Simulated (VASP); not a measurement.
OSZICAR of a VASP run on CsCl (CsCl type):

File OSZICAR:
```
       N       E                     dE             d eps       ncg     rms          rms(c)
DAV:   1     0.957041706775E+02    0.95704E+02   -0.70572E+03   480   0.116E+03
DAV:   2    -0.153680841398E+00   -0.95858E+02   -0.89960E+02   764   0.185E+02
DAV:   3    -0.674860411447E+01   -0.65949E+01   -0.65779E+01   596   0.561E+01
DAV:   4    -0.681435050747E+01   -0.65746E-01   -0.65718E-01   564   0.688E+00
DAV:   5    -0.681532059871E+01   -0.97009E-03   -0.97003E-03   592   0.837E-01    0.216E+00
DAV:   6    -0.648315653600E+01    0.33216E+00   -0.58345E-01   544   0.430E+00    0.159E+00
DAV:   7    -0.644491732923E+01    0.38239E-01   -0.17958E-01   644   0.239E+00    0.937E-01
DAV:   8    -0.644695443223E+01   -0.20371E-02   -0.15914E-02   552   0.991E-01    0.136E-01
DAV:   9    -0.644781153580E+01   -0.85710E-03   -0.40167E-03   604   0.430E-01    0.113E-01
DAV:  10    -0.644791687513E+01   -0.10534E-03   -0.32610E-04   564   0.149E-01    0.178E-02
DAV:  11    -0.644793541595E+01   -0.18541E-04   -0.53298E-05   612   0.511E-02    0.604E-03
DAV:  12    -0.644793749771E+01   -0.20818E-05   -0.12365E-05   564   0.245E-02    0.274E-03
DAV:  13    -0.644793729014E+01    0.20756E-06   -0.43652E-07   392   0.519E-03
   1 F= -.64479373E+01 E0= -.64479373E+01  d E =-.644794E+01
```

**Question.** Which electronic solver shows in the log?

**Answer.** It is blocked Davidson (ALGO = Normal, or the opening steps of other solvers). The INCAR had ALGO = Normal.

**Question.** Can the final energy be trusted as converged?

**Answer.** The calculation finished and met its thresholds. It stopped with EDIFF = 1E-6, NELM = 100, NSW = 60 and EDIFFG = -0.01 after 1 ionic step (AM05 GGA, plane waves, VASP's PBE PAW potentials (set 64)).

The compound is CsCl in the CsCl type structure. It was relaxed first. The start is the result of an earlier pass.
